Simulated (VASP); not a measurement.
All values below come from PBE GGA, VASP's PBE PAW potentials (set 64) (plane waves; VASP).

VASP input:

**POSCAR**
```
ZnF2
1
    4.8012804496    -0.0000000000     0.0000000000
   -0.0000000000     4.8012804496     0.0000000000
    0.0000000000     0.0000000000     3.1872340784
Zn F
2 4
Direct
  0.0000000000   0.0000000000   0.0000000000
  0.5000000000   0.5000000000   0.5000000000
  0.3041650265   0.3041650265   0.0000000000
  0.8041650265   0.1958349735   0.5000000000
  0.1958349735   0.8041650265   0.5000000000
  0.6958349735   0.6958349735   0.0000000000
```

### INCAR
```
# general
SYSTEM =ZnF2
PREC   =Accurate
ENCUT  =520
LREAL  =F
LASPH  =T

# electronic loop
EDIFF  =1E-7
NELM   =100
ALGO   =Normal
LMAXMIX=4

# smearing
ISMEAR =-5

# functional
GGA    =PE

# ions
ISIF   =2

# output
LWAVE  =F
LCHARG =T
LORBIT =11
NEDOS  =601

# other
LEFG   =T
```

**KPOINTS**
```
Automatic mesh
0
Gamma
5 5 8
0 0 0
```

POTCAR, in this order: Zn F (PBE.64 set). Program: vasp_std.

Output

**OUTCAR**
```
 ion  position               nearest neighbor table
   1  0.000  0.000  0.000-   3 2.07   6 2.07   5 2.08   4 2.08   4 2.08   5 2.08
   2  0.500  0.500  0.500-   4 2.07   5 2.07   3 2.08   6 2.08   3 2.08   6 2.08
   3  0.304  0.304  0.000-   1 2.07   2 2.08   2 2.08
   4  0.804  0.196  0.500-   2 2.07   1 2.08   1 2.08
   5  0.196  0.804  0.500-   2 2.07   1 2.08   1 2.08
   6  0.696  0.696  0.000-   1 2.07   2 2.08   2 2.08
  LATTYP: Found a simple tetragonal cell.
 ALAT       =     4.8012804496
 C/A-ratio  =     0.6638300162
 Subroutine PRICEL returns:
 Original cell was already a primitive cell.
 Subroutine GETGRP returns: Found 16 space group operations
The static configuration has the point symmetry D_2h.
 The point group associated with its full space group is D_4h.
The dynamic configuration has the point symmetry D_2h.
 Subroutine INISYM returns: Found 16 space group operations
 Subroutine IBZKPT returns following result:
 Found     30 irreducible k-points:

 Following reciprocal coordinates:
            Coordinates               Weight
  0.000000  0.000000  0.000000      1.000000
  0.200000  0.000000  0.000000      4.000000
  0.400000  0.000000  0.000000      4.000000
  0.200000  0.200000  0.000000      4.000000
  0.400000  0.200000  0.000000      8.000000
  0.400000  0.400000  0.000000      4.000000
  0.000000  0.000000  0.125000      2.000000
  0.200000  0.000000  0.125000      8.000000
  0.400000  0.000000  0.125000      8.000000
  0.200000  0.200000  0.125000      8.000000
  0.400000  0.200000  0.125000     16.000000
  0.400000  0.400000  0.125000      8.000000
  0.000000  0.000000  0.250000      2.000000
  0.200000  0.000000  0.250000      8.000000
  0.400000  0.000000  0.250000      8.000000
  0.200000  0.200000  0.250000      8.000000
  0.400000  0.200000  0.250000     16.000000
  0.400000  0.400000  0.250000      8.000000
...
```

OSZICAR:
```
       N       E                     dE             d eps       ncg     rms          rms(c)
DAV:   1     0.603626136565E+03    0.60363E+03   -0.27785E+04  1868   0.226E+03
DAV:   2     0.411348840669E+02   -0.56249E+03   -0.54200E+03  2098   0.536E+02
DAV:   3    -0.246760724668E+02   -0.65811E+02   -0.65410E+02  2147   0.193E+02
DAV:   4    -0.261155261849E+02   -0.14395E+01   -0.14377E+01  2126   0.313E+01
DAV:   5    -0.261290844941E+02   -0.13558E-01   -0.13557E-01  2154   0.294E+00    0.137E+01
DAV:   6    -0.231608834080E+02    0.29682E+01   -0.90668E+00  2974   0.491E+01    0.812E+00
DAV:   7    -0.232863214981E+02   -0.12544E+00   -0.23709E+00  1888   0.109E+01    0.518E+00
DAV:   8    -0.233168243829E+02   -0.30503E-01   -0.80492E-01  2941   0.187E+01    0.205E+00
DAV:   9    -0.232412915009E+02    0.75533E-01   -0.29563E-01  3253   0.167E+01    0.193E-01
DAV:  10    -0.232473550798E+02   -0.60636E-02   -0.60820E-02  2219   0.231E+00    0.266E-01
DAV:  11    -0.232465637679E+02    0.79131E-03   -0.44177E-03  2834   0.148E+00    0.901E-02
DAV:  12    -0.232466964287E+02   -0.13266E-03   -0.16318E-03  1972   0.292E-01    0.323E-02
DAV:  13    -0.232466765684E+02    0.19860E-04   -0.63336E-05  2681   0.145E-01    0.818E-03
DAV:  14    -0.232466767544E+02   -0.18597E-06   -0.11963E-05  2268   0.128E-01    0.711E-03
DAV:  15    -0.232466762197E+02    0.53469E-06   -0.89832E-06  2884   0.569E-02    0.136E-03
DAV:  16    -0.232466762579E+02   -0.38146E-07   -0.48990E-07  2048   0.887E-03
   1 F= -.23246676E+02 E0= -.23246676E+02  d E =0.000000E+00
```

File OUTCAR:
```
------------------------ aborting loop because EDIFF is reached ----------------------------------------
  FORCE on cell =-STRESS in cart. coord.  units (eV):
  Direction    XX          YY          ZZ          XY          YZ          ZX
  --------------------------------------------------------------------------------------
  Total        0.0029823      0.0029823     -0.0417271      0.0000000      0.0000000      0.0000000
  in kB        0.0650337      0.0650337     -0.9099152      0.0000000      0.0000000      0.0000000
  external PRESSURE =      -0.2599493 kB  Pullay stress =       0.0000000 kB
  volume of cell :       73.47
      direct lattice vectors                 reciprocal lattice vectors
     4.801280450  0.000000000  0.000000000     0.208277773  0.000000000  0.000000000
     0.000000000  4.801280450  0.000000000     0.000000000  0.208277773  0.000000000
     0.000000000  0.000000000  3.187234078     0.000000000  0.000000000  0.313751665
 POSITION                                       TOTAL-FORCE (eV/Angst)
 -----------------------------------------------------------------------------------
      0.00000      0.00000      0.00000        -0.000000      0.000000      0.000000
      2.40064      2.40064      1.59362        -0.000000      0.000000      0.000000
      1.46038      1.46038      0.00000         0.003187      0.003187      0.000000
      3.86102      0.94026      1.59362         0.003187     -0.003187     -0.000000
      0.94026      3.86102      1.59362        -0.003187      0.003187      0.000000
      3.34090      3.34090      0.00000        -0.003187     -0.003187     -0.000000
 -----------------------------------------------------------------------------------
    total drift:                                0.000000      0.000000      0.000000
  FREE ENERGIE OF THE ION-ELECTRON SYSTEM (eV)
  ---------------------------------------------------
  free  energy   TOTEN  =       -23.2466762579 eV

  energy  without entropy=      -23.2466762579  energy(sigma->0) =      -23.24667626

 total charge

# of ion       s       p       d       tot
------------------------------------------
    1        0.320   0.320   9.925  10.565
    2        0.320   0.320   9.925  10.565
    3        1.735   4.351   0.000   6.086
    4        1.735   4.351   0.000   6.086
    5        1.735   4.351   0.000   6.086
    6        1.735   4.351   0.000   6.086
--------------------------------------------------
tot          7.580  18.045  19.851  45.475

 Electric field gradients after diagonalization (V/A^2)
 (convention: |V_zz| > |V_xx| > |V_yy|)
----------------------------------------------------------------------
 ion       V_xx      V_yy      V_zz     asymmetry (V_yy - V_xx)/ V_zz
----------------------------------------------------------------------
   1     -14.573    -3.742    18.315       0.591
   2     -14.573    -3.742    18.315       0.591
   3      65.055    28.191   -93.246       0.395
   4      65.055    28.191   -93.246       0.395
   5      65.055    28.191   -93.246       0.395
   6      65.055    28.191   -93.246       0.395
```
(Selected blocks of OUTCAR.)

File OUTCAR:
```
 val. band max:       -1.7477035579   @ k =   0.0000   0.0000   0.0000

 cond. band min:       1.6867799399   @ k =   0.0000   0.0000   0.0000


 Fermi energy:        -1.6983215163

 k-point     1 :       0.0000    0.0000    0.0000
  band No.  band energies     occupation
      1     -23.1150      2.00000
      2     -22.4410      2.00000
      3     -22.4410      2.00000
      4     -22.4159      2.00000
      5      -7.4253      2.00000
      6      -6.6728      2.00000
      7      -5.9846      2.00000
      8      -5.9846      2.00000
      9      -5.8344      2.00000
     10      -4.7009      2.00000
     11      -4.6811      2.00000
     12      -4.6811      2.00000
     13      -4.6402      2.00000
     14      -4.5964      2.00000
     15      -4.5964      2.00000
     16      -4.5607      2.00000
     17      -4.5342      2.00000
     18      -4.1887      2.00000
     19      -3.4765      2.00000
     20      -3.2131      2.00000
     21      -2.9590      2.00000
     22      -2.9590      2.00000
     23      -2.6215      2.00000
     24      -1.9923      2.00000
     25      -1.9923      2.00000
     26      -1.7477      2.00000
     27       1.6868      0.00000
     28       7.2474      0.00000
     29       7.9033      0.00000
     30       7.9033      0.00000
     31      11.6520      0.00000

 k-point     2 :       0.2000    0.0000    0.0000
  band No.  band energies     occupation
      1     -23.0622      2.00000
      2     -22.5515      2.00000
      3     -22.4302      2.00000
      4     -22.3757      2.00000
      5      -7.2489      2.00000
      6      -6.6119      2.00000
      7      -5.9766      2.00000
      8      -5.9715      2.00000
      9      -5.7364      2.00000
     10      -5.1574      2.00000
     11      -5.1356      2.00000
     12      -4.8136      2.00000
     13      -4.7324      2.00000
     14      -4.6693      2.00000
     15      -4.4227      2.00000
     16      -4.3489      2.00000
     17      -4.2414      2.00000
...
```

The compound is ZnF2 in the rutile structure. It was relaxed first, which changed the volume by +6 %.
